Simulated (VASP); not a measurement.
# Si (a cell with a defect) in VASP: further runs, part 3 of 3

VASP 6.6.1.

## (4) Single point, PBE

File INCAR:

```
SYSTEM = Si
PREC = Accurate ; ENCUT = 520
EDIFF = 1E-6 ; ISMEAR = 0
SIGMA = 0.02 ; LREAL = Auto
LASPH = .TRUE. ; NELM = 60
ALGO = Normal ; ISIF = 2
LWAVE = .FALSE. ; LCHARG = .FALSE.
GGA = PE ; NELECT = 250.0
NBANDS = 163
```

File KPOINTS:

```
regular mesh
0
G
  1 1 1
  0 0 0
```

File POSCAR:

```
Si
1.0
   10.8600000000      0.0000000000      0.0000000000
    0.0000000000     10.8600000000      0.0000000000
    0.0000000000      0.0000000000     10.8600000000
Si
63
Direct
    0.4985991713      0.0004820442     -0.0007388582
    0.6271372928      0.1258098527      0.1245349908
    0.7485941068      0.2529385820     -0.0014829650
    0.8747732965      0.3751983425      0.1247811234
    0.7504091160      0.0016992634      0.2500951197
    0.8776236648      0.1240278085      0.3758900552
    0.0002703499      0.0016409761      0.0003979742
    0.1259501842      0.1240054328      0.1276896869
    0.2483686924      0.2496412523      0.0003908840
    0.3742334254      0.3763668508      0.1235132597
    0.4980269797      0.5071497238     -0.0070803867
    0.6231669429      0.6267852670      0.1223267035
    0.7430000921      0.7518982505     -0.0069265193
    0.8736699816      0.8757272560      0.1236128913
    0.2511671271     -0.0012097606      0.2530936464
    0.3770604972      0.1170760589      0.3829685083
    0.4993634438      0.2481611418      0.2518407919
    0.6272174033      0.3752756906      0.3742859116
    0.7485984346      0.5013344383      0.2471791897
    0.8746555249      0.6227722836      0.3742569061
    0.5015364641     -0.0136805709      0.5136705341
    0.6250279006      0.1249662063      0.6249869245
    0.7504137201      0.2496884899      0.4984050645
    0.8733901473      0.3765473297      0.6242311234
    0.7492206262      0.0004288214      0.7487200737
    0.8746359116      0.1257437385      0.8771924494
   -0.0029252302      0.5013401473     -0.0014821363
    0.1241706262      0.6228310313      0.1245390424
    0.2494280847      0.7514034991     -0.0007194291
    0.3748022099      0.8751614180      0.1253496317
   -0.0002205341      0.2501822284      0.2497859116
    0.1259099448      0.3723590239      0.3758723757
    0.2482818600      0.4995443831      0.2500736648
    0.3748357274      0.6248325967      0.3748889503
    0.4996847145      0.7502811234      0.2497576427
    0.6250848987      0.8751367403      0.3749093002
    0.0029574586     -0.0012156538      0.5011415285
    0.1328378453      0.1171553407      0.6269348066
    0.2511755985      0.2470662983      0.5011427256
    0.3748480663      0.3747514733      0.6248451197
    0.4986561694      0.5007068140      0.4993875691
    0.6137241252      0.6363162983      0.6237277164
    0.7492837937      0.7513640884      0.4993663904
    0.8752604972      0.8751275322      0.6248322284
    0.2637701657     -0.0138081031      0.7513402394
    0.3749280847      0.1249077348      0.8749201657
    0.4997214549      0.2503244936      0.7497435543
    0.6231505525      0.3778890424      0.8731190608
    0.7425603131      0.5074351750      0.7479186004
    0.8721511050      0.6267952118      0.8731243094
    0.0018678637      0.7506279926      0.2518895028
    0.1329544199      0.8728681400      0.3830066298
    0.0002019337      0.4995330571      0.4983766114
    0.1249418969      0.6248650092      0.6249495396
    0.2636167587      0.7483611418      0.5136446593
    0.4203408840      0.8293023941      0.6697393186
    0.0017382136      0.2482419890      0.7493940147
    0.1242633517      0.3752909761      0.8772166667
    0.2494998158      0.5007477901      0.7487377532
    0.3737444751      0.6358525783      0.8643523020
    0.6144912523      0.8762335175      0.8646566298
   -0.0003233886      0.7502572744      0.7497313076
    0.1250209945      0.8750824125      0.8749454880
```

Potentials or basis: VASP PAW PBE potentials, release 64 (Si).

The run is started by

```console
$ cat potpaw_PBE.64/Si/POTCAR > POTCAR
$ mpirun -np 1 vasp_gam > vasp.out
```

OUTCAR:

```text
SYSTEM = Si
   PREC = Accurate
   ENCUT = 520
   EDIFF = 1E-6
   ISMEAR = 0
   LREAL = Auto
   LASPH = .TRUE.
   NELM = 60
   ISIF = 2
   GGA = PE
   NELECT = 250.0

 ion  position               nearest neighbor table
   1  0.499  0.000  0.999-  46 2.34  30 2.35  61 2.35   2 2.38
   2  0.627  0.126  0.125-   5 2.34   3 2.35  17 2.37   1 2.38
   3  0.749  0.253  0.999-  26 2.35   2 2.35   4 2.35  48 2.36
   4  0.875  0.375  0.125-   3 2.35  19 2.35  27 2.35  31 2.35
   5  0.750  0.002  0.250-   2 2.34   6 2.35  14 2.36  36 2.36
   6  0.878  0.124  0.376-  31 2.35   5 2.35  23 2.35  37 2.36
[... 47 lines left out ...]
  54  0.125  0.625  0.625-  59 2.34  55 2.35  62 2.35  53 2.36
  55  0.264  0.748  0.514-  54 2.35  34 2.35  52 2.42  56 2.56
  56  0.420  0.829  0.670-  55 2.56  21 2.56  45 2.57  42 3.01  60 3.02  61 3.03
  57  0.002  0.248  0.749-  58 2.37  26 2.37  24 2.39  38 2.41
  58  0.124  0.375  0.877-   9 2.34  27 2.35  57 2.37  59 2.38
  59  0.249  0.501  0.749-  54 2.34  40 2.35  60 2.36  58 2.38
  60  0.374  0.636  0.864-  29 2.35  59 2.36  11 2.39  56 3.02
  61  0.614  0.876  0.865-   1 2.35  25 2.35  13 2.39  56 3.03
  62  1.000  0.750  0.750-  44 2.35  50 2.35  63 2.35  54 2.35
  63  0.125  0.875  0.875-  29 2.34  45 2.35  62 2.35   7 2.36

  LATTYP: Found a simple cubic cell.
 ALAT       =    10.8600000000

  Lattice vectors:

 A1 = (  10.8600000000,   0.0000000000,   0.0000000000)
 A2 = (   0.0000000000,  10.8600000000,   0.0000000000)
 A3 = (   0.0000000000,   0.0000000000,  10.8600000000)

Analysis of symmetry for initial positions (statically):
=====================================================================
 Subroutine PRICEL returns:
 Original cell was already a primitive cell.

 Routine SETGRP: Setting up the symmetry group for a
 simple cubic supercell.

 Subroutine GETGRP returns: Found  1 space group operations
 (whereof  1 operations were pure point group operations)
 out of a pool of 48 trial point group operations.

The static configuration has the point symmetry C_1 .

Analysis of symmetry for dynamics (positions and initial velocities):
=====================================================================
 Subroutine PRICEL returns:
 Original cell was already a primitive cell.

 Routine SETGRP: Setting up the symmetry group for a
 simple cubic supercell.

 Subroutine GETGRP returns: Found  1 space group operations
 (whereof  1 operations were pure point group operations)
 out of a pool of 48 trial point group operations.

The dynamic configuration has the point symmetry C_1 .

 Subroutine INISYM returns: Found  1 space group operations
 (whereof  1 operations are pure point group operations),
 and found     1 'primitive' translations

----------------------------------------------------------------------------------------

                                     Primitive cell

  volume of cell :    1280.8241

  direct lattice vectors                    reciprocal lattice vectors
    10.860000000  0.000000000  0.000000000     0.092081031  0.000000000  0.000000000
     0.000000000 10.860000000  0.000000000     0.000000000  0.092081031  0.000000000
     0.000000000  0.000000000 10.860000000     0.000000000  0.000000000  0.092081031

  length of vectors
    10.860000000 10.860000000 10.860000000     0.092081031  0.092081031  0.092081031

  position of ions in fractional coordinates (direct lattice)
[... 158 lines left out ...]
  0.000000  0.000000  0.000000      1.000000
   k-points           NKPTS =      1   k-points in BZ     NKDIM =      1   number of bands    NBANDS=    163
   number of dos      NEDOS =    301   number of ions     NIONS =     63
   total plane-waves  NPLWV = 592704
   dimension x,y,z NGX =    84 NGY =   84 NGZ =   84
   dimension x,y,z NGXF=   168 NGYF=  168 NGZF=  168
   ions per type =              63
   NGX,Y,Z   is equivalent  to a cutoff of  12.86, 12.86, 12.86 a.u.
   NGXF,Y,Z  is equivalent  to a cutoff of  25.72, 25.72, 25.72 a.u.
 SYSTEM =  Si
   PREC   = accura    normal or accurate (medium, high low for compatibility)
   ISTART =      0    job   : 0-new  1-cont  2-samecut
   ICHARG =      2    charge: 1-file 2-atom 10-const
   ISPIN  =      1    spin polarized calculation?
   LNONCOLLINEAR =      F non collinear calculations
   LSORBIT =      F    spin-orbit coupling
   LASPH  =      T    aspherical Exc in radial PAW
   ENCUT  =  520.0 eV  38.22 Ry    6.18 a.u.  20.19 20.19 20.19*2*pi/ulx,y,z
   NELM   =     60;   NELMIN=  2; NELMDL= -5     # of ELM steps
   EDIFF  = 0.1E-05   stopping-criterion for ELM
   LREAL  =      T    real-space projection
   EDIFFG = 0.1E-04   stopping-criterion for IOM
   NSW    =      0    number of steps for IOM
   IBRION =     -1    ionic relax: 0-MD 1-quasi-New 2-CG
   NFREE  =      0    steps in history (QN), initial steepest desc. (CG)
   ISIF   =      2    stress and relaxation
   ISYM   =      2    0-nonsym 1-usesym 2-fastsym
   POTIM  = 0.5000    time-step for ionic-motion
   TEBEG  =    0.0;   TEEND  =   0.0 temperature during run
   PSTRESS=    0.0 pullay stress
   NELECT =     250.0000    total number of electrons
   NUPDOWN=      -1.0000    fix difference up-down
   EMIN   =  10.00;   EMAX   =-10.00  energy-range for DOS
   EFERMI =   0.00;   METHOD = LEGACY
   ISMEAR =     0;   SIGMA  =   0.02  broadening in eV -4-tet -1-fermi 0-gaus
   EFERMI_NEDOS =   21; number of points for ismear=-14 and -15
   IALGO  =     38    algorithm
   IMIX   =      4    mixing-type and parameters
     AMIX     =   0.40;   BMIX     =  1.00
     AMIX_MAG =   1.60;   BMIX_MAG =  1.00
  volume/ion in A,a.u.               =      20.33       137.20
  Fermi-wavevector in a.u.,A,eV,Ry     =   0.949639  1.794557 12.269916  0.901813
  Thomas-Fermi vector in A             =   2.077940
   LORBIT       =      0    0 simple, 1 ext, 2 COOP (PROOUT), +10 PAW based schemes
   GGA     = PE    functional components
   LHFCALC =     F    Hartree Fock is set to
   AEXX    =    0.0000 exact exchange contribution
   IVDW    =     0    specifies the selected vdW correction
   LEPSILON=     F    determine dielectric tensor
   LRPA    =     F    only Hartree local field effects (RPA)
 non-spin polarized calculation
 Gauss-broadening in eV      SIGMA  =   0.02
  energy-cutoff  :      520.00
  volume of cell :     1280.82
 maximum number of plane-waves:     17229
 NGX is ok and might be reduce to    84
   NGX = 41   NGY = 41   NGZ = 41

 number of electron     249.9999990 magnetization

 Free energy of the ion-electron system (eV)
  ---------------------------------------------------
  ext. energy  EPLUGINS =         0.00000000
  ---------------------------------------------------
  free energy    TOTEN  =      -344.09043537 eV

  energy without entropy =     -344.09043537  energy(sigma->0) =     -344.09043537

 E-fermi :   5.5679     XC(G=0):  -9.3160

 val. band max:        5.4493382691   @ k =   0.0000   0.0000   0.0000
 cond. band min:       6.1668860864   @ k =   0.0000   0.0000   0.0000
 fundamental gap:      0.7175478172
 Fermi energy:         5.5678741078

 k-point     1 :       0.0000    0.0000    0.0000
  band No.  band energies     occupation
      1      -6.1543      2.00000
      2      -5.1163      2.00000
      3      -5.1160      2.00000
      4      -5.0779      2.00000
      5      -5.0769      2.00000
      6      -5.0605      2.00000
[... 129 lines left out ...]
    136       6.9008      0.00000
    137       6.9347      0.00000
 [bands above 137 left out]

------------------------ aborting loop because EDIFF is reached ----------------------------------------

  FORCE on cell =-STRESS in cart. coord.  units (eV):
  Direction    XX          YY          ZZ          XY          YZ          ZX
  --------------------------------------------------------------------------------------
  -------------------------------------------------------------------------------------
  Total      -10.4814468    -10.4960974    -10.4536330      2.3344961      2.2481509     -2.1933753
  in kB      -13.1111969    -13.1295234    -13.0764048      2.9202112      2.8122024     -2.7436837
  external PRESSURE =     -13.1057084 kB  Pullay stress =       0.0000000 kB

 VOLUME and BASIS-vectors are now :
 -----------------------------------------------------------------------------
  energy-cutoff  :      520.00
  volume of cell :     1280.82
      direct lattice vectors                 reciprocal lattice vectors
    10.860000000  0.000000000  0.000000000     0.092081031  0.000000000  0.000000000
     0.000000000 10.860000000  0.000000000     0.000000000  0.092081031  0.000000000
     0.000000000  0.000000000 10.860000000     0.000000000  0.000000000  0.092081031

 POSITION                                       TOTAL-FORCE (eV/Angst)
 -----------------------------------------------------------------------------------
      5.41479      0.00524     10.85198        -0.005262      0.000801      0.002893
      6.81071      1.36630      1.35245         0.002863     -0.005485      0.005342
      8.12973      2.74691     10.84390        -0.001838     -0.005445      0.000366
      9.50004      4.07465      1.35512         0.001834     -0.001859      0.001040
      8.14944      0.01845      2.71603         0.000862     -0.014625      0.006211
      9.53099      1.34694      4.08217        -0.004083     -0.002114      0.003943
[... 55 lines left out ...]
     10.85649      8.14779      8.14208         0.000569     -0.000145     -0.002870
      1.35773      9.50339      9.50191         0.003546      0.003962     -0.001231
 -----------------------------------------------------------------------------------
    total drift:                               -0.007203      0.006223     -0.008396

  FREE ENERGIE OF THE ION-ELECTRON SYSTEM (eV)
  ---------------------------------------------------
  free  energy   TOTEN  =      -344.0904353747 eV

  energy  without entropy=     -344.0904353747  energy(sigma->0) =     -344.09043537
```

Wall time 3.1 min (1 thread of Intel Xeon 6975P-C (Granite Rapids), shared host); peak memory 0.98 GiB.

Results:

- Free energy: -344.0904 eV
- Largest force: 0.432 eV/Å

Forces on the atoms (eV/Å):
```
Si  -0.005  0.001  0.003
Si   0.003 -0.005  0.005
Si  -0.002 -0.005  0.000
Si   0.002 -0.002  0.001
Si   0.001 -0.015  0.006
Si  -0.004 -0.002  0.004
Si   0.005 -0.015 -0.001
Si   0.003 -0.002 -0.004
Si   0.014 -0.004 -0.001
Si  -0.008 -0.011  0.011
Si   0.013 -0.018  0.019
Si   0.000  0.000  0.016
Si   0.019 -0.017  0.019
Si   0.012  0.011  0.013
Si   0.001 -0.001  0.002
Si  -0.010 -0.003  0.004
Si  -0.003 -0.006  0.004
Si  -0.001 -0.003  0.005
Si   0.001  0.000  0.005
Si   0.004  0.000  0.005
Si   0.014  0.016 -0.020
Si  -0.003 -0.004 -0.003
Si   0.000 -0.005  0.013
Si   0.011 -0.011 -0.002
Si   0.001  0.001 -0.005
Si   0.004 -0.006  0.001
Si   0.006  0.001  0.001
Si   0.005 -0.003  0.006
Si   0.001  0.005  0.000
Si   0.003 -0.003  0.006
Si   0.001 -0.003  0.000
Si   0.003  0.005  0.004
Si   0.014 -0.001  0.006
Si  -0.002  0.005  0.005
Si  -0.002  0.000  0.001
Si  -0.003  0.004  0.005
Si   0.003 -0.001  0.002
Si   0.010 -0.010  0.002
Si   0.001 -0.003  0.001
Si   0.002 -0.007  0.003
Si  -0.005  0.006  0.005
Si   0.061 -0.063 -0.011
Si  -0.005  0.004  0.005
Si   0.007 -0.002  0.003
Si  -0.023  0.022  0.006
Si  -0.004 -0.003 -0.001
Si  -0.001 -0.001 -0.003
Si   0.000 -0.016  0.000
Si   0.023 -0.023  0.011
Si   0.016  0.000  0.001
Si   0.005 -0.001  0.004
Si   0.001  0.013  0.002
Si   0.005 -0.001  0.013
Si   0.005  0.005 -0.002
Si  -0.018 -0.019 -0.020
Si  -0.250  0.254 -0.243
Si   0.005 -0.005 -0.008
Si   0.006 -0.003  0.000
Si   0.002  0.002 -0.005
Si  -0.007 -0.062  0.054
Si   0.058  0.007  0.052
Si   0.001  0.000 -0.003
Si   0.004  0.004 -0.001
```

Levels at points of the mesh, in eV from the Fermi level:
```tsv
k point	band 123	band 124	band 125	band 126	band 127	band 128
(0.00, 0.00, 0.00)	-0.28	-0.28	-0.12	0.60	0.60	0.75
```

Caveat: the k points lie up to 0.58 Å⁻¹ apart; the cell carries a net charge on a neutralising background, which shifts energy and pressure; the cell is charged against a uniform background, so pressure and absolute levels hang on convention.
